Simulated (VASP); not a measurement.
Method: PBE GGA, VASP's PBE PAW potentials (set 64) (plane waves; VASP).

A VASP calculation is set up with these files.

KPOINTS:
```
Automatic mesh
0
Gamma
1 1 1
0 0 0
```

INCAR:
```
SYSTEM = BSi215
PREC = Normal; ENCUT = 400; LREAL = Auto
LASPH = .True.; ISYM = 0
EDIFF = 1E-6; NELM = 100; NELMIN = 4
ALGO = Fast
ISMEAR = 0; SIGMA = 0.05
GGA = PE
ISPIN = 2; MAGMOM = 216*0.0046; NUPDOWN = 1
LWAVE = .False.; LCHARG = .False.; LORBIT = 11
LHYPERFINE = .True.
```

POSCAR:
```
BSi215
1
   16.4056120506     0.0000000000     0.0000000000
    0.0000000000    16.4056120506     0.0000000000
    0.0000000000     0.0000000000    16.4056120506
Si B
215 1
Direct
  0.6667583054   0.0000283401   0.9999936135
  0.7499714981   0.0833897461   0.0833997223
  0.8333339038   0.1666188802   0.0000029352
  0.9166058997   0.2499884079   0.0833517664
  0.8333260978   0.0000402907   0.1666101770
  0.9165714175   0.0833698074   0.2500009416
  0.3332997179   0.0004403332   0.0003617803
  0.4164370382   0.0843718159   0.0843713967
  0.5000123523   0.1668866119   0.0002020777
  0.5830530128   0.2503516273   0.0838735833
  0.6664963880   0.3333424366   0.0001976230
  0.7489853759   0.4168517830   0.0843374203
  0.8328679187   0.4999428633   0.0004236460
  0.9166772544   0.5833194346   0.0833423552
  0.5000091628   0.0001787534   0.1668300548
  0.5830791552   0.0837828089   0.2502729209
  0.6666752454   0.1667381182   0.1667355561
  0.7495191736   0.2504105159   0.2503584699
  0.8331597642   0.3333363884   0.1667928218
  0.9166567481   0.4166577168   0.2501371962
  0.6665232577   0.0001980103   0.3333402063
  0.7489667436   0.0843627312   0.4168942191
  0.8331318881   0.1668274846   0.3333281350
  0.9166544973   0.2501257541   0.4166632784
  0.8328732641   0.0004680624   0.4999568425
  0.9167048866   0.0833860316   0.5833262908
  0.0000151861   0.0000234973   0.0000110509
  0.0832888278   0.0832731757   0.0832967863
  0.1667141051   0.1667128036   0.0001108923
  0.2500674357   0.2501052355   0.0837074856
  0.3334975539   0.3334790870   0.0002957308
  0.4165848668   0.4166437046   0.0841934503
  0.4998267082   0.4997966909   0.0004166553
  0.5832306220   0.5832466515   0.0838103198
  0.6665953010   0.6665828951   0.0001086108
  0.7500240070   0.7500337799   0.0832584017
  0.8333335102   0.8333303861   0.9999961784
  0.9166690545   0.9166557988   0.0833288240
  0.1667068330   0.0001456378   0.1667044982
  0.2500559215   0.0837189556   0.2501287437
  0.3336777844   0.1685453757   0.1685445268
  0.4154588765   0.2534126254   0.2534696305
  0.4999149985   0.3333885405   0.1679198211
  0.5798803910   0.4178058460   0.2534089128
  0.6647218028   0.4995757956   0.1685928110
  0.7495105100   0.5831837517   0.2501316586
  0.8331699838   0.6665964008   0.1667356125
  0.9167436829   0.7499980327   0.2500060101
  0.3334801682   0.0003042605   0.3334611406
  0.4166039122   0.0841950573   0.4166191630
  0.4999487707   0.1677815017   0.3332533659
  0.5798863899   0.2533391631   0.4176169599
  0.6653439054   0.3334053062   0.3333233520
  0.7491829875   0.4166565955   0.4166529717
  0.8330202817   0.4998126884   0.3334886946
  0.9166799197   0.5831960950   0.4166848497
  0.4998253489   0.0004167946   0.4998240509
  0.5832231390   0.0838285696   0.5832219945
  0.6647026350   0.1685865225   0.4995240299
  0.7494997697   0.2500904718   0.5831350658
  0.8330092877   0.3334817382   0.4998275981
  0.9166659060   0.4166803357   0.5831846543
  0.6665906015   0.0001557500   0.6665913415
  0.7500191765   0.0832313024   0.7500313404
  0.8331359321   0.1667441112   0.6665839278
  0.9167187653   0.2500104404   0.7500059839
  0.8333363638   0.0000039800   0.8333433155
  0.9166711542   0.0833007145   0.9166703745
  0.0003554473   0.3332936983   0.0003303684
  0.0843097204   0.4164353648   0.0843121721
  0.1668530406   0.4999932876   0.0001480593
  0.2503111989   0.5830835691   0.0838029435
  0.3333459197   0.6665181818   0.0001463338
  0.4168439876   0.7490219079   0.0843173087
  0.4999549591   0.8328592966   0.0003857993
  0.5833043462   0.9166805602   0.0833306303
  0.0001152437   0.1667033499   0.1667033165
  0.0837034420   0.2500741686   0.2501148594
  0.1684775664   0.3337166421   0.1684898538
  0.2532766065   0.4156137955   0.2533607553
  0.3332938026   0.4999823854   0.1678361261
  0.4176016022   0.5800671181   0.2533426091
  0.4995634726   0.6647706920   0.1685183210
  0.5831622938   0.7495103976   0.2501120008
  0.6666062676   0.8331637958   0.1667441576
  0.7499709346   0.9167688089   0.2500140389
  0.0003276373   0.0003919230   0.3332803915
  0.0843143967   0.0843194277   0.4164309721
  0.1684697108   0.1684898615   0.3337762134
  0.2532532864   0.2532928874   0.4157169646
  0.3429640940   0.3431471658   0.3431530681
  0.4901384154   0.4903355396   0.3431175765
  0.5799509988   0.5800628446   0.4157954605
  0.6647747370   0.6647808963   0.3337907056
  0.7490359971   0.7490250716   0.4164958509
  0.8329187796   0.8329383676   0.3333188438
  0.9166463448   0.9166479591   0.4166993777
  0.1668423811   0.0001531386   0.5000281520
  0.2502987792   0.0837626217   0.5831326535
  0.3332420058   0.1677344798   0.4999948875
  0.4176599945   0.2533481486   0.5798626199
  0.4901481994   0.3431224638   0.4901142034
  0.5799041891   0.4157180583   0.5798961971
  0.6655999166   0.5000643641   0.4999951093
  0.7496438340   0.5830408092   0.5830737322
  0.8332118346   0.6665268405   0.5000200887
  0.9166467140   0.7499668152   0.5833499330
  0.3333536105   0.0001711072   0.6665634274
  0.4168576491   0.0843585551   0.7489950169
  0.4995505837   0.1685888386   0.6647035403
  0.5831547041   0.2501126065   0.7495237250
  0.6647358776   0.3337647001   0.6647313345
  0.7490000920   0.4165201115   0.7489947600
  0.8332032175   0.4999981060   0.6665481372
  0.9166646547   0.5833401979   0.7499821769
  0.4999518931   0.0004839350   0.8328851749
  0.5832962203   0.0833908578   0.9167291264
  0.6665857350   0.1667619419   0.8331718623
  0.7499473356   0.2500286729   0.9167838032
  0.8328551053   0.3333634575   0.8329179692
  0.9166379919   0.4166987689   0.9166299432
  0.0000054978   0.6667529343   0.9999960047
  0.0833653651   0.7499995017   0.0833757476
  0.1666171676   0.8333303534   0.0000069548
  0.2499731386   0.9166619329   0.0833114364
  0.0001511765   0.4999979399   0.1668439641
  0.0837529175   0.5831260095   0.2502940009
  0.1667083479   0.6667065304   0.1667027697
  0.2502817614   0.7497409587   0.2502957740
  0.3333498846   0.8332396571   0.1667396298
  0.4166566963   0.9166756450   0.2501208273
  0.0003068032   0.3334788072   0.3334809393
  0.0841995225   0.4166368788   0.4166058328
  0.1677637244   0.5000325016   0.3332926102
  0.2533355952   0.5800387471   0.4175900250
  0.3332815322   0.6656192432   0.3332434362
  0.4166490962   0.7492198880   0.4166566402
  0.4998715472   0.8330546300   0.3334486826
  0.5831967702   0.9167055095   0.4166708967
  0.0001548036   0.1668657514   0.5000247846
  0.0837746930   0.2503429059   0.5831509017
  0.1677768839   0.3333481284   0.5000559796
  0.2533884688   0.4178041041   0.5798745993
  0.3431120632   0.4903606059   0.4901836908
  0.4157880541   0.5800791570   0.5799584987
  0.5001061293   0.6657745256   0.5000833043
  0.5831373542   0.7497524084   0.5831388347
  0.6665924518   0.8332574520   0.5000014720
  0.7500114177   0.9166755684   0.5833650490
  0.0000111591   0.0000331163   0.6667528829
  0.0833884578   0.0833829122   0.7499867383
  0.1667279950   0.1667326178   0.6666883035
  0.2503581484   0.2503914397   0.7495151108
  0.3333909673   0.3334088373   0.6653320357
  0.4166664159   0.4166766679   0.7492085467
  0.5000241931   0.5000466155   0.6655640662
  0.5830627289   0.5830378146   0.7496397001
  0.6666237829   0.6666003034   0.6666255252
  0.7499332708   0.7499237576   0.7499471259
  0.8333139087   0.8332981861   0.6667040662
  0.9166452019   0.9166334082   0.7500223306
  0.1666193835   0.0000322233   0.8333507863
  0.2500074877   0.0833804488   0.9165836328
  0.3333332042   0.1668362290   0.8331411657
  0.4166540868   0.2501255723   0.9166582536
  0.4998265910   0.3334936069   0.8330228630
  0.5831696593   0.4166744284   0.9166904187
  0.6665458963   0.4999890961   0.8332100313
  0.7499867466   0.5833411071   0.9166529338
  0.8333243381   0.6666842189   0.8333330579
  0.9166432204   0.7500337892   0.9166474697
  0.0000242689   0.8333294256   0.1666023536
  0.0833153503   0.9166411809   0.2499734543
  0.0001517009   0.6665368108   0.3333519973
  0.0843158042   0.7490226028   0.4168814631
  0.1667419978   0.8332285837   0.3333556082
  0.2501150973   0.9166735008   0.4166654354
  0.0003997860   0.4998031635   0.4998195086
  0.0837944172   0.5832290132   0.5832338759
  0.1685418623   0.6647630296   0.4995639928
  0.2501051972   0.7495158033   0.5831782800
  0.3334565669   0.8330457223   0.4998650762
  0.4166738188   0.9166988163   0.5831875614
  0.0001469302   0.3333585411   0.6665650217
  0.0843334148   0.4168591817   0.7490172997
  0.1685963470   0.4996050195   0.6647533013
  0.2501450463   0.5832075976   0.7495392309
  0.3338001609   0.6647963785   0.6647864041
  0.4164997175   0.7490383247   0.7490400368
  0.5000176163   0.8332455497   0.6665759786
  0.5833533533   0.9166866159   0.7500132822
  0.0000192153   0.1666160768   0.8333572278
  0.0833797981   0.2499966276   0.9165909052
  0.1668289165   0.3333282259   0.8331474224
  0.2501358891   0.4166561072   0.9166539329
  0.3335097015   0.4998046796   0.8330240091
  0.4166843059   0.5831686296   0.9166885603
  0.5000161912   0.6665141651   0.8332111195
  0.5833403767   0.7499649586   0.9166356342
  0.6667006493   0.8332967808   0.8333235156
  0.7500301960   0.9166314107   0.9166464076
  0.0004072472   0.8328508340   0.4999643641
  0.0833299593   0.9166690130   0.5833210730
  0.0001412748   0.6665622903   0.6665779724
  0.0832332221   0.7500197748   0.7500273735
  0.1667372621   0.8331394203   0.6665988332
  0.2499887874   0.9167198219   0.7500036691
  0.0004459199   0.4999514499   0.8328878359
  0.0833462899   0.5833162011   0.9166843678
  0.1667502966   0.6666025128   0.8331794414
  0.2499940814   0.7499811692   0.9167538202
  0.3333486208   0.8329117826   0.8329733606
  0.4166764372   0.9167021701   0.9166693022
  0.9999991040   0.8333307891   0.8333429720
  0.0833153357   0.9166584842   0.9166714248
  0.4165926472   0.4167727094   0.4166144926
```

POTCAR, in this order: Si B (PBE.64 set). Program: vasp_gam. Read from the step before: WAVECAR.

Question: What will the output report for the largest plane-wave count and the FFT grid (NGX, NGY, NGZ)?

Answer: 
| Item | Result |
|---|---|
| largest plane-wave count | 40135 |
| FFT grid (NGX, NGY, NGZ) | 80 × 80 × 80 |

The cell is a supercell with a defect, built from Si (diamond): B_Si.
